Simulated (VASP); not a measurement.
# LaPt3 (Pm-3m) in VASP: notebook, part 2 of 2

VASP 6.6.1.

## 3. Single point, r2SCAN

This run uses another cell than the first one, of 18.53 Å³/atom.

POSCAR reads:

```
LaPt3
1.0
    4.2007113995      0.0000000000      0.0000000000
    0.0000000000      4.2007113995      0.0000000000
    0.0000000000      0.0000000000      4.2007113995
La Pt
1 3
Direct
    0.0000000000      0.0000000000      0.0000000000
    0.0000000000      0.5000000000      0.5000000000
    0.5000000000      0.0000000000      0.5000000000
    0.5000000000      0.5000000000      0.0000000000
```

INCAR.step1 reads:

```
SYSTEM = LaPt3
PREC = Accurate
ENCUT = 520
ISMEAR = -1
SIGMA = 0.05
LREAL = .False.
LASPH = .True.
NELM = 60
NBANDS = 28
GGA = PE
ALGO = Normal
EDIFF = 1E-4
LWAVE = .True.
LCHARG = .False.
```

INCAR.step2 reads:

```
SYSTEM = LaPt3
PREC = Accurate
ENCUT = 520
EDIFF = 1E-6
ISMEAR = -1
SIGMA = 0.05
LREAL = .False.
LASPH = .True.
NELM = 60
ALGO = Normal
ISIF = 2
LWAVE = .False.
LCHARG = .True.
METAGGA = R2SCAN
LMIXTAU = .True.
LELF = .True.
LVHAR = .True.
NBANDS = 28
ISTART = 1
```

KPOINTS reads:

```
regular mesh
0
Gamma
  5 5 5
  0 0 0
```

Potentials or basis: VASP PAW PBE potentials, release 64 (La, Pt).

On the command line:

```console
$ cat potpaw_PBE.64/La/POTCAR potpaw_PBE.64/Pt/POTCAR > POTCAR
$ cp INCAR.step1 INCAR
$ mpirun -np 1 vasp_std > vasp.out
$ cp INCAR.step2 INCAR
$ mpirun -np 1 vasp_std > vasp.out
```

OUTCAR:

```text
SYSTEM = LaPt3
   PREC = Accurate
   ENCUT = 520
   EDIFF = 1E-6
   ISMEAR = -1
   LREAL = .False.
   LASPH = .True.
   NELM = 60
   ISIF = 2
   METAGGA = R2SCAN
   ISTART = 1

 ion  position               nearest neighbor table
   1  0.000  0.000  0.000-   2 2.97   3 2.97   4 2.97   2 2.97   3 2.97   2 2.97   4 2.97   2 2.97
                             3 2.97   4 2.97   3 2.97   4 2.97
   2  0.000  0.500  0.500-   1 2.97   3 2.97   4 2.97   1 2.97   4 2.97   1 2.97   3 2.97   1 2.97
                             3 2.97   4 2.97   4 2.97   3 2.97
   3  0.500  0.000  0.500-   1 2.97   2 2.97   4 2.97   1 2.97   4 2.97   2 2.97   4 2.97   4 2.97
                             1 2.97   2 2.97   1 2.97   2 2.97
   4  0.500  0.500  0.000-   1 2.97   2 2.97   3 2.97   2 2.97   3 2.97   1 2.97   3 2.97   3 2.97
                             1 2.97   2 2.97   2 2.97   1 2.97

  LATTYP: Found a simple cubic cell.
 ALAT       =     4.2007113995

  Lattice vectors:

 A1 = (   4.2007113995,   0.0000000000,   0.0000000000)
 A2 = (   0.0000000000,   4.2007113995,   0.0000000000)
 A3 = (   0.0000000000,   0.0000000000,   4.2007113995)

Analysis of symmetry for initial positions (statically):
[... 162 lines left out ...]
 E-fermi :  10.1923     XC(G=0): -13.3077

 val. band max:       10.0447540723   @ k =   0.2000   0.2000   0.2000
 cond. band min:      10.2055358637   @ k =   0.4000   0.4000   0.2000
 fundamental gap:      0.1607817914
 Fermi energy:        10.1922633555

 k-point     1 :       0.0000    0.0000    0.0000
  band No.  band energies     occupation
      1     -22.2724      2.00000
      2      -5.6669      2.00000
      3      -5.6669      2.00000
      4      -5.6669      2.00000
      5       2.5286      2.00000
      6       4.4086      2.00000
[... 299 lines left out ...]
     27      14.2760      0.00000
     28      14.3229      0.00000

------------------------ aborting loop because EDIFF is reached ----------------------------------------

  FORCE on cell =-STRESS in cart. coord.  units (eV):
  Direction    XX          YY          ZZ          XY          YZ          ZX
  --------------------------------------------------------------------------------------
  -------------------------------------------------------------------------------------
  Total        0.7340482      0.7340482      0.7340482      0.0000000      0.0000000     -0.0000000
  in kB       15.8659699     15.8659699     15.8659699      0.0000000      0.0000000     -0.0000000
  external PRESSURE =      15.8659699 kB  Pullay stress =       0.0000000 kB

 VOLUME and BASIS-vectors are now :
 -----------------------------------------------------------------------------
  energy-cutoff  :      520.00
  volume of cell :       74.13
      direct lattice vectors                 reciprocal lattice vectors
     4.200711400  0.000000000  0.000000000     0.238054916  0.000000000  0.000000000
     0.000000000  4.200711400  0.000000000     0.000000000  0.238054916  0.000000000
     0.000000000  0.000000000  4.200711400     0.000000000  0.000000000  0.238054916

 POSITION                                       TOTAL-FORCE (eV/Angst)
 -----------------------------------------------------------------------------------
      0.00000      0.00000      0.00000         0.000000      0.000000      0.000000
      0.00000      2.10036      2.10036         0.000000      0.000000      0.000000
      2.10036      0.00000      2.10036         0.000000      0.000000      0.000000
      2.10036      2.10036      0.00000         0.000000      0.000000      0.000000
 -----------------------------------------------------------------------------------
    total drift:                                0.000000     -0.000000     -0.000000

  FREE ENERGIE OF THE ION-ELECTRON SYSTEM (eV)
  ---------------------------------------------------
  free  energy   TOTEN  =      -187.8856733359 eV

  energy  without entropy=     -187.8669692212  energy(sigma->0) =     -187.87632128
```

Run time: 57 s. Hardware: 1 thread of Intel Xeon 6975P-C (Granite Rapids), shared host; peak memory 0.19 GiB.

What came out:

- Free energy: -187.8857 eV
- Pressure: 1.6 GPa
- Band gap on the k mesh: zero (an odd number of electrons rules out a gap without spin polarisation)

Caveat: the PAW data sets were made with another functional, which shifts forces and pressure a little; spin-orbit coupling is left out, which moves the levels of the heavy elements.

## 4. Single point, r2SCAN

This run uses another cell than the first one, of 18.91 Å³/atom.

POSCAR reads:

```
LaPt3
1.0
    4.2288106389      0.0000000000      0.0000000000
    0.0000000000      4.2288106389      0.0000000000
    0.0000000000      0.0000000000      4.2288106389
La Pt
1 3
Direct
    0.0000000000      0.0000000000      0.0000000000
    0.0000000000      0.5000000000      0.5000000000
    0.5000000000      0.0000000000      0.5000000000
    0.5000000000      0.5000000000      0.0000000000
```

INCAR.step1 reads:

```
PREC = Accurate
ENCUT = 520
ISMEAR = -1
SIGMA = 0.05
LREAL = F
LASPH = T
NELM = 100
NBANDS = 28
GGA = PE
ALGO = Normal
EDIFF = 1E-4
LWAVE = T
LCHARG = F
```

INCAR.step2 reads:

```
PREC = Accurate
ENCUT = 520
EDIFF = 1E-6
ISMEAR = -1
SIGMA = 0.05
LREAL = F
LASPH = T
NELM = 100
ALGO = Normal
ISIF = 2
LWAVE = F
LCHARG = T
METAGGA = R2SCAN
LMIXTAU = T
LELF = T
LVHAR = T
NBANDS = 28
ISTART = 1
```

KPOINTS reads:

```
regular mesh
0
Gamma
  5 5 5
```

On the command line:

```console
$ cat potpaw_PBE.64/La/POTCAR potpaw_PBE.64/Pt/POTCAR > POTCAR
$ cp INCAR.step1 INCAR
$ mpirun -np 1 vasp_std > vasp.out
$ cp INCAR.step2 INCAR
$ mpirun -np 1 vasp_std > vasp.out
```

Run time: 54 s. Hardware: 1 thread of Intel Xeon 6975P-C (Granite Rapids), shared host; peak memory 0.2 GiB.

The run converged. Its results:

| Quantity | Value |
| --- | --- |
| Free energy | -187.8861 eV |
| Pressure | -1.6 GPa |
| Band gap on the k mesh | zero (an odd number of electrons rules out a gap without spin polarisation) |

Levels at points of the mesh, in eV from the Fermi level:
| k point | band 18 | band 19 | band 20 | band 21 | band 22 | band 23 |
| --- | --- | --- | --- | --- | --- | --- |
| (0.00, 0.00, 0.00) | 0.10 | 0.10 | 0.10 | 2.74 | 2.74 | 2.74 |

Caveat: the PAW data sets were made with another functional, which shifts forces and pressure a little; spin-orbit coupling is left out, which moves the levels of the heavy elements.

## 5. The runs side by side

```tsv
cell	gap on the mesh (eV)	pressure (GPa)
a = 4.215 Å, 4 atoms	none	0.0
a = 4.201 Å, 4 atoms	none	1.6
a = 4.229 Å, 4 atoms	none	-1.6
```

Alike in all rows: task single point; level r2SCAN; potentials or basis VASP PAW PBE potentials, release 64 (La, Pt); no spin polarisation; k mesh 5 × 5 × 5; cutoff (eV) 520; smearing fermi-dirac 0.05 eV.

Caveats: the PAW data sets were made with another functional, which shifts forces and pressure a little; spin-orbit coupling is left out, which moves the levels of the heavy elements.

Absolute energies hang on the potentials; compare differences alone.

The gap in the log of VASP goes by the Fermi energy; the results here count the filled bands.